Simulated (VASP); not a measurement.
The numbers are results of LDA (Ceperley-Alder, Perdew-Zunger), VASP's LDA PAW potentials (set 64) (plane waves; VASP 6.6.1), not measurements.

The input files of a VASP run:

### POSCAR
```
C
1.0
  0.0000000000   1.7560524614   1.7560524614
  1.7560524614   0.0000000000   1.7560524614
  1.7560524614   1.7560524614   0.0000000000
C
2
Cartesian
  0.0000000000   0.0000000000   0.0000000000
  0.8780262307   0.8780262307   0.8780262307
```

**KPOINTS**
```
Regular mesh
0
Gamma
13 13 13
0 0 0
```

INCAR:
```
# general
SYSTEM   = C
PREC     = Accurate
ENCUT    = 520
LREAL    = .False.
LASPH    = .True.

# electronic loop
EDIFF    = 1E-8
NELM     = 100
ALGO     = Normal

# smearing
ISMEAR   = 0
SIGMA    = 0.01

# output
LWAVE    = .False.
LCHARG   = .False.

# other
LEPSILON = .True.
```

POTCAR, in this order: C (LDA.64 set). Program: vasp_std.

Output of the run:

### OUTCAR
```
 ion  position               nearest neighbor table
   1  0.000  0.000  0.000-   2 1.52   2 1.52   2 1.52   2 1.52
   2  0.250  0.250  0.250-   1 1.52   1 1.52   1 1.52   1 1.52
  LATTYP: Found a face centered cubic cell.
 ALAT       =     3.5121049228
 Subroutine PRICEL returns:
 Original cell was already a primitive cell.
 Subroutine GETGRP returns: Found 48 space group operations
The static configuration has the point symmetry T_d .
 The point group associated with its full space group is O_h .
The dynamic configuration has the point symmetry T_d .
 Subroutine INISYM returns: Found 48 space group operations
 Subroutine IBZKPT returns following result:
 Found     84 irreducible k-points:

 Following reciprocal coordinates:
            Coordinates               Weight
  0.000000  0.000000  0.000000      1.000000
  0.076923  0.000000  0.000000      8.000000
  0.153846  0.000000  0.000000      8.000000
  0.230769  0.000000  0.000000      8.000000
  0.307692  0.000000  0.000000      8.000000
  0.384615  0.000000  0.000000      8.000000
  0.461538  0.000000  0.000000      8.000000
  0.076923  0.076923  0.000000      6.000000
  0.153846  0.076923  0.000000     24.000000
  0.230769  0.076923  0.000000     24.000000
  0.307692  0.076923  0.000000     24.000000
  0.384615  0.076923  0.000000     24.000000
  0.461538  0.076923  0.000000     24.000000
 -0.461538  0.076923  0.000000     24.000000
 -0.384615  0.076923  0.000000     24.000000
 -0.307692  0.076923  0.000000     24.000000
 -0.230769  0.076923  0.000000     24.000000
 -0.153846  0.076923  0.000000     24.000000
 -0.076923  0.076923  0.000000     12.000000
  0.153846  0.153846  0.000000      6.000000
  0.230769  0.153846  0.000000     24.000000
  0.307692  0.153846  0.000000     24.000000
  0.384615  0.153846  0.000000     24.000000
  0.461538  0.153846  0.000000     24.000000
 -0.461538  0.153846  0.000000     24.000000
 -0.384615  0.153846  0.000000     24.000000
 -0.307692  0.153846  0.000000     24.000000
 -0.230769  0.153846  0.000000     24.000000
 -0.153846  0.153846  0.000000     12.000000
  0.230769  0.230769  0.000000      6.000000
  0.307692  0.230769  0.000000     24.000000
  0.384615  0.230769  0.000000     24.000000
  0.461538  0.230769  0.000000     24.000000
 -0.461538  0.230769  0.000000     24.000000
 -0.384615  0.230769  0.000000     24.000000
 -0.307692  0.230769  0.000000     24.000000
 -0.230769  0.230769  0.000000     12.000000
  0.307692  0.307692  0.000000      6.000000
  0.384615  0.307692  0.000000     24.000000
  0.461538  0.307692  0.000000     24.000000
 Subroutine IBZKPT_HF returns following result:
   k-points           NKPTS =     84   k-points in BZ     NKDIM =     84   number of bands    NBANDS=      8
   number of dos      NEDOS =    301   number of ions     NIONS =      2
   total plane-waves  NPLWV =   5832
   dimension x,y,z NGX =    18 NGY =   18 NGZ =   18
   dimension x,y,z NGXF=    36 NGYF=   36 NGZF=   36
   ions per type =               2
   PREC   = accura    normal or accurate (medium, high low for compatibility)
   ISTART =      0    job   : 0-new  1-cont  2-samecut
   ICHARG =      2    charge: 1-file 2-atom 10-const
   ISPIN  =      1    spin polarized calculation?
   LNONCOLLINEAR =      F non collinear calculations
   LSORBIT =      F    spin-orbit coupling
   INIWAV =      1    electr: 0-lowe 1-rand  2-diag
   ENCUT  =  520.0 eV  38.22 Ry    6.18 a.u.   4.62  4.62  4.62*2*pi/ulx,y,z
   NELM   =    100;   NELMIN=  2; NELMDL= -5     # of ELM steps
   EDIFF  = 0.1E-07   stopping-criterion for ELM
   LREAL  =      F    real-space projection
...
```

OSZICAR:
```
...
 Linear response G [H, r] |phi>, progress :
  Direction:   2
       N       E                     dE             d eps       ncg     rms
RMM:   1    -0.354961255085E+02   -0.35496E+02   -0.53601E+01  2966   0.517E+01
RMM:   2    -0.329111088786E+02    0.25850E+01   -0.82876E-01  2138   0.949E+00
RMM:   3    -0.329153978846E+02   -0.42890E-02   -0.51467E-03  2278   0.689E-01
RMM:   4    -0.329154337214E+02   -0.35837E-04   -0.44192E-05  2370   0.736E-02
RMM:   5    -0.329154355636E+02   -0.18423E-05   -0.57235E-07  2363   0.775E-03
RMM:   6    -0.329154356219E+02   -0.58287E-07    0.85470E-08  2327   0.973E-04
RMM:   7    -0.329154356262E+02   -0.42600E-08    0.29808E-07  1786   0.144E-04
RMM:   8    -0.329154356159E+02    0.10282E-07    0.34599E-07  1541   0.580E-05
RMM:   9    -0.329154356169E+02   -0.10173E-08   -0.16457E-06  1531   0.516E-05
RMM:  10    -0.329154356092E+02    0.77360E-08    0.45284E-07  1420   0.508E-05
RMM:  11    -0.329154356092E+02   -0.46967E-11    0.31978E-07  1142   0.508E-05
RMM:  12    -0.329154356094E+02   -0.27716E-09    0.63627E-07   838   0.508E-05
 Linear response G [H, r] |phi>, progress :
  Direction:   3
       N       E                     dE             d eps       ncg     rms
RMM:   1    -0.259997176544E+02   -0.26000E+02    0.11991E+01  2947   0.505E+01
RMM:   2    -0.223793346232E+02    0.36204E+01   -0.72973E-01  2104   0.101E+01
RMM:   3    -0.224207430725E+02   -0.41408E-01    0.13480E-02  2191   0.775E-01
RMM:   4    -0.224230252558E+02   -0.22822E-02    0.59853E-04  2277   0.990E-02
RMM:   5    -0.224230891560E+02   -0.63900E-04    0.16648E-04  2221   0.143E-02
RMM:   6    -0.224231048749E+02   -0.15719E-04    0.19527E-05  2136   0.229E-03
RMM:   7    -0.224231062552E+02   -0.13804E-05    0.11198E-05  1642   0.463E-04
RMM:   8    -0.224231067699E+02   -0.51471E-06    0.78649E-05  1421   0.119E-04
RMM:   9    -0.224231064881E+02    0.28177E-06   -0.16826E-04  1299   0.721E-05
RMM:  10    -0.224231066167E+02   -0.12857E-06   -0.11923E-05  1134   0.617E-05
RMM:  11    -0.224231065940E+02    0.22666E-07   -0.86540E-07   852   0.605E-05
RMM:  12    -0.224231065941E+02   -0.16932E-10    0.92714E-08   598   0.603E-05
 Linear response to external field (no local field effect), progress :
  Direction:   1
       N       E                     dE             d eps       ncg     rms          rms(c)
RMM:   1    -0.173525686520E+00   -0.17353E+00   -0.62857E-01  2747   0.279E+00
RMM:   2    -0.177383221062E+00   -0.38575E-02   -0.13047E-03  2125   0.340E-01
RMM:   3    -0.177393597006E+00   -0.10376E-04   -0.87348E-06  2130   0.219E-02
RMM:   4    -0.177393674414E+00   -0.77407E-07   -0.70054E-08  2144   0.231E-03
RMM:   5    -0.177393674948E+00   -0.53394E-09   -0.66432E-10  1725   0.189E-04
 Linear response to external field (no local field effect), progress :
  Direction:   2
       N       E                     dE             d eps       ncg     rms          rms(c)
RMM:   1    -0.170222637751E+00   -0.17022E+00   -0.59997E-01  2742   0.281E+00
RMM:   2    -0.173975746921E+00   -0.37531E-02   -0.12237E-03  2127   0.340E-01
RMM:   3    -0.173984643245E+00   -0.88963E-05   -0.79482E-06  2130   0.211E-02
RMM:   4    -0.173984710979E+00   -0.67734E-07   -0.58382E-08  2152   0.214E-03
RMM:   5    -0.173984711398E+00   -0.41904E-09   -0.55281E-10  1718   0.172E-04
 Linear response to external field (no local field effect), progress :
  Direction:   3
       N       E                     dE             d eps       ncg     rms          rms(c)
RMM:   1    -0.875015321994E-01   -0.87502E-01   -0.30841E-01  2758   0.208E+00
RMM:   2    -0.896481866639E-01   -0.21467E-02   -0.63092E-04  2103   0.237E-01
RMM:   3    -0.896538701898E-01   -0.56835E-05   -0.52393E-06  2104   0.156E-02
RMM:   4    -0.896539280262E-01   -0.57836E-07   -0.46574E-08  2146   0.171E-03
RMM:   5    -0.896539285071E-01   -0.48088E-09   -0.62003E-10  1563   0.152E-04
 Linear response to external field, progress :
  Direction:   1
       N       E                     dE             d eps       ncg     rms          rms(c)
RMM:   1    -0.143766055688E+00   -0.14377E+00   -0.51248E-01  6453   0.256E+00
RMM:   2    -0.147002449058E+00   -0.32364E-02   -0.10497E-03  4959   0.306E-01    0.678E-01
RMM:   3    -0.144939189460E+00    0.20633E-02   -0.82859E-04  4906   0.267E-01    0.395E-01
RMM:   4    -0.149814147763E+00   -0.48750E-02   -0.11811E-03  4950   0.323E-01    0.329E-02
RMM:   5    -0.150228780005E+00   -0.41463E-03   -0.14149E-05  5010   0.353E-02    0.274E-03
RMM:   6    -0.150243349922E+00   -0.14570E-04   -0.81443E-08  5194   0.280E-03    0.142E-03
RMM:   7    -0.150244928544E+00   -0.15786E-05   -0.72952E-09  5173   0.935E-04    0.156E-04
RMM:   8    -0.150245929467E+00   -0.10009E-05   -0.28940E-10  4443   0.152E-04    0.277E-05
RMM:   9    -0.150245847086E+00    0.82381E-07    0.00000E+00  2506   0.296E-05    0.377E-06
 Linear response to external field, progress :
  Direction:   2
       N       E                     dE             d eps       ncg     rms          rms(c)
RMM:   1    -0.143740052736E+00   -0.14374E+00   -0.51222E-01  6462   0.256E+00
RMM:   2    -0.147002359048E+00   -0.32623E-02   -0.10550E-03  4959   0.306E-01    0.678E-01
RMM:   3    -0.144941073998E+00    0.20613E-02   -0.82898E-04  4906   0.267E-01    0.395E-01
RMM:   4    -0.149813110860E+00   -0.48720E-02   -0.11813E-03  4950   0.323E-01    0.329E-02
RMM:   5    -0.150227697684E+00   -0.41459E-03   -0.14135E-05  5005   0.353E-02    0.274E-03
RMM:   6    -0.150242392486E+00   -0.14695E-04   -0.81219E-08  5192   0.280E-03    0.142E-03
RMM:   7    -0.150243957101E+00   -0.15646E-05   -0.72920E-09  5182   0.934E-04    0.156E-04
RMM:   8    -0.150244963923E+00   -0.10068E-05   -0.28569E-10  4464   0.152E-04    0.277E-05
RMM:   9    -0.150244880613E+00    0.83310E-07    0.00000E+00  2507   0.297E-05    0.378E-06
 Linear response to external field, progress :
  Direction:   3
       N       E                     dE             d eps       ncg     rms          rms(c)
RMM:   1    -0.143743748722E+00   -0.14374E+00   -0.51225E-01  6462   0.256E+00
RMM:   2    -0.147002362117E+00   -0.32586E-02   -0.10548E-03  4959   0.306E-01    0.678E-01
RMM:   3    -0.144940412538E+00    0.20619E-02   -0.82895E-04  4906   0.267E-01    0.395E-01
RMM:   4    -0.149809260144E+00   -0.48688E-02   -0.11813E-03  4950   0.323E-01    0.329E-02
RMM:   5    -0.150223753802E+00   -0.41449E-03   -0.14136E-05  5005   0.353E-02    0.274E-03
RMM:   6    -0.150238450828E+00   -0.14697E-04   -0.81186E-08  5197   0.279E-03    0.142E-03
RMM:   7    -0.150240022200E+00   -0.15714E-05   -0.72899E-09  5184   0.934E-04    0.156E-04
RMM:   8    -0.150241028767E+00   -0.10066E-05   -0.28838E-10  4460   0.152E-04    0.277E-05
RMM:   9    -0.150240944680E+00    0.84087E-07    0.00000E+00  2502   0.297E-05    0.378E-06
```

**OUTCAR**
```
------------------------ aborting loop because EDIFF is reached ----------------------------------------

 HEAD OF MICROSCOPIC STATIC DIELECTRIC TENSOR (INDEPENDENT PARTICLE, excluding Hartree and local field effects)
 ------------------------------------------------------
           5.912501     0.000000     0.000000
           0.000000     5.912501     0.000000
           0.000000    -0.000000     5.912501
 ------------------------------------------------------

 MACROSCOPIC STATIC DIELECTRIC TENSOR (including local field effects in DFT)
 ------------------------------------------------------
           5.739006     0.000000    -0.000000
          -0.000000     5.739006     0.000000
          -0.000000     0.000000     5.739006
 ------------------------------------------------------

 PIEZOELECTRIC TENSOR (including local field effects)  for field in x, y, z        (e  Angst)
          XX          YY          ZZ          XY          YZ          ZX
  --------------------------------------------------------------------------------
  x     0.00000    -0.00000     0.00000     0.00000     0.00000     0.00000
  y    -0.00000     0.00000    -0.00000     0.00000     0.00000     0.00000
  z     0.00000     0.00000    -0.00000     0.00000     0.00000     0.00000

 PIEZOELECTRIC TENSOR (including local field effects)  for field in x, y, z        (C/m^2)
          XX          YY          ZZ          XY          YZ          ZX
  --------------------------------------------------------------------------------
  x     0.00000    -0.00000     0.00000     0.00000     0.00000     0.00000
  y    -0.00000     0.00000    -0.00000     0.00000     0.00000     0.00000
  z     0.00000     0.00000    -0.00000     0.00000     0.00000     0.00000

 BORN EFFECTIVE CHARGES (including local field effects) (in |e|, cummulative output)
 ---------------------------------------------------------------------------------
 ion    1
    1     0.00000     0.00000     0.00000
    2     0.00000     0.00000     0.00000
    3     0.00000    -0.00000     0.00000
 ion    2
    1     0.00000     0.00000     0.00000
    2     0.00000     0.00000     0.00000
    3    -0.00000     0.00000     0.00000
```
(Selected blocks of OUTCAR.)

### OUTCAR
```
 val. band max:       10.4131876957   @ k =   0.0000   0.0000   0.0000

 cond. band min:      14.6321076744   @ k =   0.3846   0.3846   0.0000


 Fermi energy:        10.4983014735

 k-point     1 :       0.0000    0.0000    0.0000
  band No.  band energies     occupation
      1     -11.5322      2.00000
      2      10.4132      2.00000
      3      10.4132      2.00000
      4      10.4132      2.00000
      5      16.0870      0.00000
      6      16.0870      0.00000
      7      16.0870      0.00000
      8      25.0433      0.00000

 k-point     2 :       0.0769    0.0000    0.0000
  band No.  band energies     occupation
      1     -11.3635      2.00000
      2       9.3194      2.00000
      3      10.1205      2.00000
      4      10.1205      2.00000
      5      16.4691      0.00000
      6      16.4691      0.00000
      7      16.7661      0.00000
      8      25.1237      0.00000

 k-point     3 :       0.1538    0.0000    0.0000
  band No.  band energies     occupation
      1     -10.8583      2.00000
      2       6.9963      2.00000
      3       9.4638      2.00000
      4       9.4638      2.00000
      5      17.3294      0.00000
      6      17.3294      0.00000
      7      17.9184      0.00000
      8      25.3515      0.00000

 k-point     4 :       0.2308    0.0000    0.0000
  band No.  band energies     occupation
      1     -10.0219      2.00000
      2       4.3321      2.00000
      3       8.7562      2.00000
      4       8.7562      2.00000
      5      18.1874      0.00000
      6      18.1874      0.00000
      7      18.8531      0.00000
      8      25.6730      0.00000

 k-point     5 :       0.3077    0.0000    0.0000
  band No.  band energies     occupation
      1      -8.8657      2.00000
      2       1.6600      2.00000
      3       8.1605      2.00000
      4       8.1605      2.00000
      5      18.7364      0.00000
      6      18.7364      0.00000
      7      19.4847      0.00000
...
```

The compound is C in the diamond structure. This cell is one point of a volume scan, at 0.98 of the reference volume.
